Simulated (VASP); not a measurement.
**SrHfO₃ in VASP 6.6.1, single-point calculation**

INCAR

```
SIGMA = 0.02
GGA = PE
LWAVE = .FALSE.
NELM = 120
IBRION = -1
NBANDS = 27
ENCUT = 520
LREAL = .FALSE.
EDIFF = 1E-7
NSW = 0
ISIF = 2
LASPH = .TRUE.
LCHARG = .FALSE.
ISMEAR = -1
PREC = Accurate
IVDW = 10
```

KPOINTS

```
KPOINTS created by Atomic Simulation Environment
0
Gamma
6 6 6
0 0 0
```

POSCAR

```
Sr Hf O
 1.0000000000000000
     4.0768810655000003    0.0000000000000000    0.0000000000000000
     0.0000000000000000    4.0768810655000003    0.0000000000000000
     0.0000000000000000    0.0000000000000000    4.1362173767000003
 Sr  Hf  O
   1   1   3
Cartesian
  0.0000000000000000  0.0000000000000000  0.0000000000000000
  2.0384405327499997  2.0384405327499997  2.0681086883499997
  2.0384405327499997  2.0384405327499997  0.0000000000000000
  2.0384405327499997  0.0000000000000000  2.0681086883499997
  0.0000000000000000  2.0384405327499997  2.0681086883499997
```

The recommended PBE PAW datasets give the neutral cell 38 valence electrons.

Command

```
mpirun -np 1 vasp_std
```

Problem. How does this run end, and what does it give?

Solution. It converged. Results: gap between bands v and c on the k mesh 3.75 eV; least direct gap on the k mesh 4.04 eV; pressure 0.6 GPa. Band v is the last that the valence electrons fill when counted band by band, and c is the next.

OSZICAR

```
N       E                     dE             d eps       ncg     rms          rms(c)
DAV:   1     0.212180708925E+03    0.21218E+03   -0.21692E+04  2160   0.140E+03
DAV:   2    -0.380158002209E+02   -0.25020E+03   -0.24290E+03  2656   0.325E+02
DAV:   3    -0.497056883635E+02   -0.11690E+02   -0.11635E+02  2827   0.654E+01
DAV:   4    -0.500726360502E+02   -0.36695E+00   -0.36653E+00  3375   0.878E+00
DAV:   5    -0.500761842084E+02   -0.35482E-02   -0.35480E-02  2786   0.844E-01    0.675E+01
DAV:   6    -0.433474798583E+02    0.67287E+01   -0.31906E+01  2480   0.310E+01    0.566E+01
DAV:   7    -0.432451359832E+02    0.10234E+00   -0.16852E+00  2691   0.803E+00    0.337E+01
DAV:   8    -0.432328654924E+02    0.12270E-01   -0.20113E-01  2798   0.374E+00    0.705E+00
DAV:   9    -0.432221538537E+02    0.10712E-01   -0.66659E-02  2812   0.160E+00    0.208E+00
DAV:  10    -0.432221873636E+02   -0.33510E-04   -0.58903E-03  3034   0.459E-01    0.873E-02
DAV:  11    -0.432222151410E+02   -0.27777E-04   -0.33670E-04  2781   0.116E-01    0.180E-01
DAV:  12    -0.432222582028E+02   -0.43062E-04   -0.88885E-05  2860   0.663E-02    0.696E-02
DAV:  13    -0.432222624554E+02   -0.42526E-05   -0.12183E-05  3145   0.203E-02    0.228E-02
DAV:  14    -0.432222618200E+02    0.63539E-06   -0.18852E-06  2800   0.972E-03    0.286E-02
DAV:  15    -0.432222613659E+02    0.45411E-06   -0.59764E-07  2681   0.478E-03    0.655E-03
DAV:  16    -0.432222613920E+02   -0.26116E-07   -0.54662E-08  1863   0.161E-03
   1 F= -.46082094E+02 E0= -.46082094E+02  d E =-.341620E-13
```

Standard output (part)

```
POSCAR found type information on POSCAR SrHfO
 POSCAR found :  3 types and       5 ions
 LDA part: xc-table for (Slater+PW92), standard interpolation
 POSCAR, INCAR and KPOINTS ok, starting setup
 WAVECAR not read
 entering main loop
```

On sound settings PBE gives a gap of 3.75 eV on its mesh and a pressure of 5.4 GPa for the intended cell.

Cost: the VASP run behind this (5 atoms in its input) took 68 s (wall time) on one MPI rank of Intel Xeon Platinum 8488C. The host was shared, so the time is rough.
